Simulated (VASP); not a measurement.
Method: G0W0 on PBE orbitals, VASP's PBE PAW potentials (set 64) (plane waves; VASP 6.6.1).

The input files of a VASP run:

File POSCAR:
```
LiF
1
    0.0000000000     2.0150000000     2.0150000000
    2.0150000000     0.0000000000     2.0150000000
    2.0150000000     2.0150000000     0.0000000000
Li F
1 1
Direct
  0.0000000000   0.0000000000   0.0000000000
  0.5000000000   0.5000000000   0.5000000000
```

### KPOINTS
```
Automatic
0
G
4 4 4
0 0 0
```

### INCAR
```
SYSTEM = LiF
PREC = Normal
ENCUT = 500
ALGO = EVGW0
LREAL = .FALSE.
LASPH = .TRUE.
ISMEAR = 0
SIGMA = 0.01
GGA = PE
LWAVE = .FALSE.
LCHARG = .FALSE.
NELMGW = 1
NBANDS = 320
NOMEGA = 64
ENCUTGW = 300
NBANDSGW = 13
LSPECTRALGW = .TRUE.
```

POTCAR, in this order: Li_sv_GW F_GW_new (PBE.64 set). Program: vasp_std. Read from the step before: WAVECAR, WAVEDER.

### Question
What will the output report for the number of irreducible k-points (NKPTS), largest plane-wave count, number of space-group operations, FFT grid (NGX, NGY, NGZ)?

### Answer

```
Property                                      Result
--------------------------------------  ------------
number of irreducible k-points (NKPTS)             8
largest plane-wave count                         416
number of space-group operations                  48
FFT grid (NGX, NGY, NGZ)                16 × 16 × 16
```

The compound is LiF in the rock salt structure. The cell was not relaxed at this level. The k-mesh is coarse (spacing up to 0.68 per Å, 2π included), so quasiparticle energies from this run may not be converged in it. The counts above follow from the setup alone.
